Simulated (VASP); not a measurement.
# PPd2 under several levels and settings, part 2 of 3

Several runs on PPd2, each with its own level, job or cell. The cell is generated by rule, not measured, and may not be a known phase.

VASP 6.6.1, plane waves and PAW; the level of theory is named at each step.

Still holding for the runs below: The k-mesh is coarse for a metal.

So far, pressure (GPa): step 2 (rough relaxation of the start cell) 0.0230; step 3 (reference run) 0.460.

### Step 4. A single point (r2SCAN + U, through ASE)

This step: r2SCAN, DFT+U (Pd d 2 eV), zero-moment start; plane waves and PAW (P, Pd); invented cell (VASP 6.6.1).

A single point gives energy, forces and stress at these settings. r2SCAN adds the kinetic-energy density, costs more than a GGA and is run with LASPH. A Hubbard U penalises fractional filling of the localised shell, which semilocal functionals favour.

File run.py:

```python
import numpy as np
from ase.calculators.vasp import Vasp
from ase.io import read
from ase.dft.bandgap import bandgap

atoms = read('PPd2.cif')

calc = Vasp(
    xc='r2scan',
    pp='PBE',
    prec='Accurate',
    encut=400,
    ediff=1e-06,
    nelm=100,
    ismear=-1,
    sigma=0.02,
    lreal=False,
    algo='Normal',
    lasph=True,
    nbands=20,
    ispin=2,
    ldau=True,
    ldautype=1,
    ldaul=[-1, 2],
    ldauu=[0.0, 2.0],
    ldauj=[0.0, 0.5],
    ldauprint=1,
    lmaxmix=4,
    lorbit=11,
    lwave=False,
    lcharg=False,
    isif=2,
    pp_version='64',
    setups={'P': '', 'Pd': ''},
    kpts=(6, 6, 8),
    gamma=True,
    txt='vasp.out',
    magmom=[0.0, 0.0, 0.0],
)
atoms.calc = calc

print("energy (eV):", round(atoms.get_potential_energy(), 6))
print("Fermi level (eV):", round(calc.get_fermi_level(), 4))
print("forces (eV/A):")
print(np.round(atoms.get_forces(), 4))
print("stress (GPa, Voigt, tension positive):", np.round(atoms.get_stress() * 160.21766, 3))
print("magnetic moment (muB):", round(atoms.get_magnetic_moment(), 3))
gap, p1, p2 = bandgap(calc, direct=False)
print("gap on the mesh (eV):", round(gap, 4))
```

File PPd2.cif:

```cif
data_PPd2
_cell_length_a 4.50960540
_cell_length_b 4.50960540
_cell_length_c 2.67849031
_cell_angle_alpha 90.00000000
_cell_angle_beta 90.00000000
_cell_angle_gamma 120.00000000
_space_group_name_H-M_alt 'P6/mmm'
_space_group_name_Hall '-P 6 2'
_space_group_IT_number 191
loop_
_space_group_symop_operation_xyz
'x,y,z'
'-x,-y,-z'
'x-y,x,z'
'-x+y,-x,-z'
'-y,x-y,z'
'y,-x+y,-z'
'-x,-y,z'
'x,y,-z'
'-x+y,-x,z'
'x-y,x,-z'
'y,-x+y,z'
'-y,x-y,-z'
'-y,-x,-z'
'y,x,z'
'-x,-x+y,-z'
'x,x-y,z'
'-x+y,y,-z'
'x-y,-y,z'
'y,x,-z'
'-y,-x,z'
'x,x-y,-z'
'-x,-x+y,z'
'x-y,-y,-z'
'-x+y,y,z'
loop_
_atom_site_label
_atom_site_type_symbol
_atom_site_symmetry_multiplicity
_atom_site_Wyckoff_symbol
_atom_site_fract_x
_atom_site_fract_y
_atom_site_fract_z
_atom_site_occupancy
P1 P 1 a 0.0000000000 0.0000000000 0.0000000000 1
Pd1 Pd 2 c 0.3333333333 0.6666666667 0.0000000000 1
```

The projector-augmented-wave data sets are P and Pd (PBE family, release 64).

Started as:

```console
> export ASE_VASP_COMMAND="mpirun -np 1 vasp_std"
> python run.py
```

The program printed:

```text
energy (eV): -53.14129
Fermi level (eV): 8.6221
forces (eV/A):
[[-0.  0. -0.]
 [-0. -0. -0.]
 [ 0.  0.  0.]]
stress (GPa, Voigt, tension positive): [ 4.763  4.763  3.423 -0.     0.     0.   ]
magnetic moment (muB): 0.0
gap on the mesh (eV): 0.0
```

The job ended after 65 s (1 MPI rank of Intel Xeon 6975P-C (Granite Rapids), shared host; peak memory 0.18 GiB).

The INCAR that ASE wrote:

```
ENCUT = 400.000000
SIGMA = 0.020000
EDIFF = 1.00e-06
ALGO = Normal
METAGGA = R2SCAN
PREC = Accurate
ISIF = 2
ISMEAR = -1
ISPIN = 2
LDAUPRINT = 1
LDAUTYPE = 1
LMAXMIX = 4
LORBIT = 11
NBANDS = 20
NELM = 100
LDAUL = -1 2
MAGMOM = 3*0.0000
LDAUU = 0.0 2.0
LDAUJ = 0.0 0.5
LASPH = .TRUE.
LCHARG = .FALSE.
LDAU = .TRUE.
LWAVE = .FALSE.
LREAL = .FALSE.
```

ASE turned this into the KPOINTS:

```
KPOINTS created by Atomic Simulation Environment
0
Gamma
6 6 8
0 0 0
```

VASP's own log, vasp.out:

```text
[banner, memory and clock lines left out]
running    1 mpi-ranks, on    1 nodes
 distrk:  each k-point on    1 cores,    1 groups
 distr:  one band on    1 cores,    1 groups

 POSCAR found type information on POSCAR P Pd
 POSCAR found :  2 types and       3 ions
|                                                                             |
|               ----> ADVICE to this user running VASP <----                  |
|                                                                             |
|     You enforced a specific xc type in the INCAR file but a different       |
|     [... a line on the potential file left out ...]
|     I HOPE YOU KNOW WHAT YOU ARE DOING!                                     |
|                                                                             |

 LDA part: xc-table for (None), standard interpolation
 POSCAR, INCAR and KPOINTS ok, starting setup
 FFT: planning ... GRIDC
 FFT: planning ... GRID_SOFT
 FFT: planning ... GRID
 WAVECAR not read
 entering main loop
       N       E                     dE             d eps       ncg     rms          rms(c)
DAV:   1     0.710690485523E+02    0.71069E+02   -0.10692E+04  2800   0.948E+02
DAV:   2    -0.565934294176E+02   -0.12766E+03   -0.12172E+03  3152   0.231E+02
DAV:   3    -0.599419849919E+02   -0.33486E+01   -0.33276E+01  3228   0.382E+01
DAV:   4    -0.599706829520E+02   -0.28698E-01   -0.28692E-01  3148   0.372E+00
DAV:   5    -0.599713209552E+02   -0.63800E-03   -0.63799E-03  3244   0.577E-01    0.134E+01
DAV:   6    -0.533211787730E+02    0.66501E+01   -0.51971E+00  2964   0.196E+01    0.683E+00
DAV:   7    -0.531319660615E+02    0.18921E+00   -0.72943E-01  3144   0.741E+00    0.406E+00
DAV:   8    -0.531467944405E+02   -0.14828E-01   -0.42605E-02  3084   0.135E+00    0.138E+00
DAV:   9    -0.531415893218E+02    0.52051E-02   -0.19478E-02  3024   0.123E+00    0.173E-01
DAV:  10    -0.531420015199E+02   -0.41220E-03   -0.16190E-03  3160   0.263E-01    0.111E-01
DAV:  11    -0.531420689271E+02   -0.67407E-04   -0.11444E-04  3180   0.855E-02    0.457E-02
DAV:  12    -0.531420837186E+02   -0.14791E-04   -0.37514E-05  3208   0.542E-02    0.134E-02
DAV:  13    -0.531420835944E+02    0.12417E-06   -0.42276E-06  2940   0.164E-02
   1 F= -.53142084E+02 E0= -.53141290E+02  d E =-.158746E-02  mag=    -0.0000
```

From OUTCAR (step 4):

```text
  LATTYP: Found a hexagonal cell.
 ALAT       =     4.5096054000
 C/A-ratio  =     0.5939522580

The static configuration has the point symmetry D_6h.

 Found     35 irreducible k-points:

   k-points           NKPTS =     35   k-points in BZ     NKDIM =     35   number of bands    NBANDS=     20

   NELECT =      25.0000    total number of electrons

atom =   2  type =  2  l = 2

 onsite density matrix

spin component  1

  0.8637 -0.0000 -0.0000  0.0000 -0.0000
 -0.0000  0.9283 -0.0000  0.0000 -0.0000
 -0.0000 -0.0000  0.8174 -0.0000  0.0000
  0.0000  0.0000 -0.0000  0.9283  0.0000
 -0.0000 -0.0000  0.0000  0.0000  0.8637

spin component  2

  0.8637 -0.0000 -0.0000  0.0000 -0.0000
 -0.0000  0.9284 -0.0000  0.0000 -0.0000
 -0.0000 -0.0000  0.8174 -0.0000  0.0000
  0.0000  0.0000 -0.0000  0.9284  0.0000
 -0.0000 -0.0000  0.0000  0.0000  0.8637

 occupancies and eigenvectors

  o =  0.8174  v =  0.0000  0.0000  1.0000  0.0000 -0.0000  0.0000  0.0000  0.0000  0.0000  0.0000      0.0000  0.0000  0.0000  0.0000  0.0000  0.0000  0.0000  0.0000  0.0000  0.0000
  o =  0.8174  v =  0.0000  0.0000  0.0000  0.0000  0.0000  0.0000 -0.0000  1.0000 -0.0000 -0.0000      0.0000  0.0000  0.0000  0.0000  0.0000  0.0000  0.0000  0.0000  0.0000  0.0000
  o =  0.8637  v =  0.9921  0.0000 -0.0000 -0.0000  0.1258  0.0000  0.0000  0.0000  0.0000  0.0000      0.0000  0.0000  0.0000  0.0000  0.0000  0.0000  0.0000  0.0000  0.0000  0.0000
  o =  0.8637  v = -0.1258  0.0000  0.0000 -0.0000  0.9921  0.0000  0.0000  0.0000  0.0000  0.0000      0.0000  0.0000  0.0000  0.0000  0.0000  0.0000  0.0000  0.0000  0.0000  0.0000
  o =  0.8637  v =  0.0000  0.0000  0.0000  0.0000  0.0000  0.9988  0.0000 -0.0000 -0.0000  0.0483      0.0000  0.0000  0.0000  0.0000  0.0000  0.0000  0.0000  0.0000  0.0000  0.0000
  o =  0.8637  v =  0.0000  0.0000  0.0000  0.0000  0.0000 -0.0483  0.0000  0.0000  0.0000  0.9988      0.0000  0.0000  0.0000  0.0000  0.0000  0.0000  0.0000  0.0000  0.0000  0.0000
  o =  0.9283  v = -0.0000  0.9744 -0.0000 -0.2250 -0.0000  0.0000  0.0000  0.0000  0.0000  0.0000      0.0000  0.0000  0.0000  0.0000  0.0000  0.0000  0.0000  0.0000  0.0000  0.0000
  o =  0.9283  v =  0.0000  0.2250 -0.0000  0.9744  0.0000  0.0000  0.0000  0.0000  0.0000  0.0000      0.0000  0.0000  0.0000  0.0000  0.0000  0.0000  0.0000  0.0000  0.0000  0.0000
  o =  0.9284  v =  0.0000  0.0000  0.0000  0.0000  0.0000  0.0000 -0.6076 -0.0000  0.7942 -0.0000      0.0000  0.0000  0.0000  0.0000  0.0000  0.0000  0.0000  0.0000  0.0000  0.0000
  o =  0.9284  v =  0.0000  0.0000  0.0000  0.0000  0.0000 -0.0000 -0.7942 -0.0000 -0.6076  0.0000      0.0000  0.0000  0.0000  0.0000  0.0000  0.0000  0.0000  0.0000  0.0000  0.0000

atom =   3  type =  2  l = 2

 onsite density matrix

spin component  1

  0.8637 -0.0000 -0.0000  0.0000 -0.0000
 -0.0000  0.9283 -0.0000  0.0000  0.0000
 -0.0000 -0.0000  0.8174  0.0000  0.0000
  0.0000  0.0000  0.0000  0.9283  0.0000
 -0.0000  0.0000  0.0000  0.0000  0.8637

spin component  2

  0.8637 -0.0000 -0.0000  0.0000 -0.0000
 -0.0000  0.9284 -0.0000  0.0000  0.0000
 -0.0000 -0.0000  0.8174 -0.0000  0.0000
  0.0000  0.0000 -0.0000  0.9284  0.0000
 -0.0000  0.0000  0.0000  0.0000  0.8637

 occupancies and eigenvectors

  o =  0.8174  v = -0.0000  0.0000 -1.0000 -0.0000  0.0000  0.0000  0.0000  0.0000  0.0000  0.0000      0.0000  0.0000  0.0000  0.0000  0.0000  0.0000  0.0000  0.0000  0.0000  0.0000
  o =  0.8174  v =  0.0000  0.0000  0.0000  0.0000  0.0000  0.0000  0.0000  1.0000 -0.0000 -0.0000      0.0000  0.0000  0.0000  0.0000  0.0000  0.0000  0.0000  0.0000  0.0000  0.0000
  o =  0.8637  v =  0.1248  0.0000  0.0000 -0.0000  0.9922  0.0000  0.0000  0.0000  0.0000  0.0000      0.0000  0.0000  0.0000  0.0000  0.0000  0.0000  0.0000  0.0000  0.0000  0.0000
  o =  0.8637  v =  0.9922 -0.0000 -0.0000  0.0000 -0.1248  0.0000  0.0000  0.0000  0.0000  0.0000      0.0000  0.0000  0.0000  0.0000  0.0000  0.0000  0.0000  0.0000  0.0000  0.0000
  o =  0.8637  v =  0.0000  0.0000  0.0000  0.0000  0.0000  0.1046  0.0000  0.0000  0.0000  0.9945      0.0000  0.0000  0.0000  0.0000  0.0000  0.0000  0.0000  0.0000  0.0000  0.0000
  o =  0.8637  v =  0.0000  0.0000  0.0000  0.0000  0.0000  0.9945 -0.0000 -0.0000 -0.0000 -0.1046      0.0000  0.0000  0.0000  0.0000  0.0000  0.0000  0.0000  0.0000  0.0000  0.0000
  o =  0.9283  v = -0.0000  0.7192  0.0000 -0.6948 -0.0000  0.0000  0.0000  0.0000  0.0000  0.0000      0.0000  0.0000  0.0000  0.0000  0.0000  0.0000  0.0000  0.0000  0.0000  0.0000
  o =  0.9283  v =  0.0000 -0.6948 -0.0000 -0.7192  0.0000  0.0000  0.0000  0.0000  0.0000  0.0000      0.0000  0.0000  0.0000  0.0000  0.0000  0.0000  0.0000  0.0000  0.0000  0.0000
  o =  0.9284  v =  0.0000  0.0000  0.0000  0.0000  0.0000  0.0000 -0.8184  0.0000  0.5747  0.0000      0.0000  0.0000  0.0000  0.0000  0.0000  0.0000  0.0000  0.0000  0.0000  0.0000
  o =  0.9284  v =  0.0000  0.0000  0.0000  0.0000  0.0000 -0.0000 -0.5747  0.0000 -0.8184  0.0000      0.0000  0.0000  0.0000  0.0000  0.0000  0.0000  0.0000  0.0000  0.0000  0.0000

 E-fermi :   8.6221

 spin component 1
 k-point     1 :       0.0000    0.0000    0.0000
  band No.  band energies     occupation
    ...
      8       6.4969      1.00000
      9       6.4969      1.00000
     10       7.4999      1.00000
     11       7.4999      1.00000
     12       7.7067      1.00000
     13      10.8127      0.00000
     14      10.8127      0.00000
     15      12.4582      0.00000
     16      12.4582      0.00000
     17      13.7969      0.00000
    ...

 k-point     2 :       0.1667    0.0000    0.0000
  band No.  band energies     occupation
    ...
      8       6.4526      1.00000
      9       6.5194      1.00000
     10       7.4279      1.00000
     11       7.5472      1.00000
     12       8.2487      1.00000
     13       9.4748      0.00000
     14       9.5338      0.00000
     15      13.1199      0.00000
     16      13.9591      0.00000
     17      13.9820      0.00000
    ...

 k-point     3 :       0.3333    0.0000    0.0000
  band No.  band energies     occupation
    ...
      9       6.5485      1.00000
     10       7.3149      1.00000
     11       7.5033      1.00000
     12       7.6313      1.00000
     13       7.8042      1.00000
     14      10.1698      0.00000
     15      14.1100      0.00000
     16      14.2534      0.00000
     17      16.2737      0.00000
     18      19.4434      0.00000
    ...

 k-point     4 :       0.5000    0.0000    0.0000
  band No.  band energies     occupation
    ...
      9       6.5517      1.00000
     10       6.7281      1.00000
     11       7.1555      1.00000
     12       7.2763      1.00000
     13       7.6696      1.00000
     14      10.6629      0.00000
     15      14.3843      0.00000
     16      15.4265      0.00000
     17      18.3425      0.00000
     18      18.6800      0.00000
    ...

  Total       -1.4023570     -1.4023570     -1.0079828     -0.0000000     -0.0000000     -0.0000000
  in kB      -47.6289905    -47.6289905    -34.2346503     -0.0000000     -0.0000000     -0.0000000
  external PRESSURE =     -43.1642104 kB  Pullay stress =       0.0000000 kB

  energy-cutoff  :      400.00
  volume of cell :       47.17
      direct lattice vectors                 reciprocal lattice vectors
     4.509605400  0.000000000  0.000000000     0.221748892  0.128026782  0.000000000
    -2.254802700  3.905432837  0.000000000     0.000000000  0.256053565  0.000000000
     0.000000000  0.000000000  2.678490310     0.000000000  0.000000000  0.373344640

 POSITION                                       TOTAL-FORCE (eV/Angst)
 -----------------------------------------------------------------------------------
      0.00000      0.00000      0.00000        -0.000000      0.000000     -0.000000
     -0.00000      2.60362      0.00000        -0.000000     -0.000000     -0.000000
      2.25480      1.30181      0.00000         0.000000      0.000000      0.000000
 -----------------------------------------------------------------------------------
    total drift:                               -0.000000      0.000000      0.000000

  FREE ENERGIE OF THE ION-ELECTRON SYSTEM (eV)
  ---------------------------------------------------
  free  energy   TOTEN  =       -53.1420835944 eV

  energy  without entropy=      -53.1404961385  energy(sigma->0) =      -53.14128987

 total charge
# of ion       s       p       d       tot
------------------------------------------
    1        1.069   1.244   0.000   2.313
    2        0.468   0.415   8.758   9.640
    3        0.468   0.415   8.758   9.640
--------------------------------------------------
tot          2.005   2.074  17.515  21.594

 magnetization (x)
# of ion       s       p       d       tot
------------------------------------------
    1       -0.000  -0.000   0.000  -0.000
    2        0.000   0.000  -0.000  -0.000
    3        0.000   0.000  -0.000  -0.000
--------------------------------------------------
tot          0.000  -0.000  -0.000  -0.000

[... 3 parts as in an earlier step ...]

[... 9 further parts left out ...]
```

This run allows spin, but its moments start at zero, where symmetry between the spins tends to hold them. Its electron count is odd, so without a moment it is a metal by construction. A U on the itinerant d states of such a compound is hard to justify; it moves the bands at the Fermi level. The PAW data sets were made with PBE, which is usual practice but a small mismatch for other functionals. At this level the cell is under a tension of 4.3 GPa, so at these settings it is away from equilibrium.

Numbers from this step:

| Property | Result |
| --- | --- |
| bands | 20 |
| free energy (TOTEN) | -53.1421 eV |
| energy at zero smearing | -53.1413 eV |
| Fermi energy | 8.622 eV |
| pressure | -4.316 GPa |

The pressure is -4.32 GPa and the largest force 0.000 eV/Å, so the cell is not at a minimum at these settings.

[end of part 2 of 3]

[Lines on the potential files, build, host, timing and source positions are cut from VASP's logs without a mark.]

[Logs are printed without paths, hosts, clocks, repeated set-up lines and the standing remarks that a program may print on its own settings, such as how far it seeks lower states.]

[Hosts, paths, dates, database ids (printed as entryN), source tags and the programs' standing remarks are cut or masked in the printed files.]

[A measured line is paired with the nearest computed mode of its activity, which favours agreement.]

[In band tables of VASP the shares of atoms and orbitals are scaled to a sum of 1 inside the atoms' spheres.]
